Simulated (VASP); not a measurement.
OSZICAR of a VASP run on Na₂S (antifluorite):

**OSZICAR**
```
       N       E                     dE             d eps       ncg     rms          rms(c)
DAV:   1     0.152118146932E+03    0.15212E+03   -0.10619E+04   560   0.148E+03
DAV:   2     0.273382289238E+01   -0.14938E+03   -0.14738E+03   602   0.379E+02
DAV:   3    -0.105591082263E+02   -0.13293E+02   -0.13242E+02   698   0.106E+02
DAV:   4    -0.108175491315E+02   -0.25844E+00   -0.25828E+00   680   0.156E+01
DAV:   5    -0.108226608089E+02   -0.51117E-02   -0.51115E-02   704   0.228E+00    0.371E+00
DAV:   6    -0.100161822337E+02    0.80648E+00   -0.17826E+00   638   0.669E+00    0.299E+00
DAV:   7    -0.996291046959E+01    0.53272E-01   -0.23859E-01   596   0.246E+00    0.194E+00
DAV:   8    -0.997187184169E+01   -0.89614E-02   -0.17090E-02   602   0.127E+00    0.546E-01
DAV:   9    -0.997188518865E+01   -0.13347E-04   -0.32528E-04   728   0.166E-01    0.459E-01
DAV:  10    -0.997370112372E+01   -0.18159E-02   -0.47959E-03   578   0.456E-01    0.195E-01
DAV:  11    -0.997369065235E+01    0.10471E-04   -0.13913E-04   698   0.107E-01    0.865E-02
DAV:  12    -0.997371499220E+01   -0.24340E-04   -0.88617E-05   578   0.793E-02    0.323E-02
DAV:  13    -0.997371673613E+01   -0.17439E-05   -0.97743E-06   614   0.198E-02    0.169E-02
DAV:  14    -0.997371627855E+01    0.45757E-06   -0.25791E-06   652   0.137E-02    0.197E-03
DAV:  15    -0.997371633257E+01   -0.54023E-07   -0.35486E-07   614   0.348E-03
   1 F= -.10208351E+02 E0= -.10208351E+02  d E =0.000000E+00
```

### Question
Which electronic solver shows in the log?

### Answer
It is blocked Davidson (ALGO = Normal, or the opening steps of other solvers). The INCAR had ALGO = Normal.

### Question
Can the final energy be trusted as converged?

### Answer
The calculation finished and met its thresholds. It stopped with EDIFF = 1E-7, NELM = 100 (PBE GGA with D4 dispersion, plane waves, VASP's PBE PAW potentials (set 64)).

The compound is Na2S in the antifluorite structure. It was relaxed first.
